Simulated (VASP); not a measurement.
Method: LDA (Ceperley-Alder, Perdew-Zunger), VASP's LDA PAW potentials (set 64) (plane waves; VASP).

VASP ran on this input.

**POSCAR**
```
Rb2Te
1.0
  0.0000000000   4.1413630575   4.1413630575
  4.1413630575   0.0000000000   4.1413630575
  4.1413630575   4.1413630575   0.0000000000
Rb Te
2 1
direct
  0.2500000000   0.2500000000   0.2500000000
  0.7500000000   0.7500000000   0.7500000000
  0.0000000000   0.0000000000   0.0000000000
```

### INCAR
```
! general
SYSTEM  = Rb2Te
PREC    = Accurate
ENCUT   = 400
LREAL   = F   ! projection in real space or not
LASPH   = T   ! aspherical one-centre terms

! electronic loop
EDIFF   = 1E-6
NELM    = 100   ! most electronic steps
ALGO    = Normal
LMAXMIX = 4   ! l cut-off of mixed one-centre charges

! smearing
ISMEAR  = 0
SIGMA   = 0.05   ! width (eV)

! ions
IBRION  = 2   ! conjugate gradients
NSW     = 60   ! most ionic steps
ISIF    = 3
EDIFFG  = -0.02

! output
LWAVE   = F
LCHARG  = F
```

File KPOINTS:
```
kpoints
0
Gamma
 4 4 4
```

POTCAR, in this order: Rb_sv Te (LDA.64 set). Program: vasp_std.

**Question.** What will the output report for the number of irreducible k-points (NKPTS), number of bands (NBANDS), largest plane-wave count, number of space-group operations, FFT grid (NGX, NGY, NGZ)?

**Answer.** 
| Quantity | Value |
|---|---|
| number of irreducible k-points (NKPTS) | 8 |
| number of bands (NBANDS) | 16 |
| largest plane-wave count | 2637 |
| number of space-group operations | 48 |
| FFT grid (NGX, NGY, NGZ) | 40 × 40 × 40 |

The structure comes from a computed database's Rb2Te entry (Fm-3m); how it stands against other phases isn't given here. It was relaxed first, which changed the volume by -9 %. The start is the result of an earlier pass.
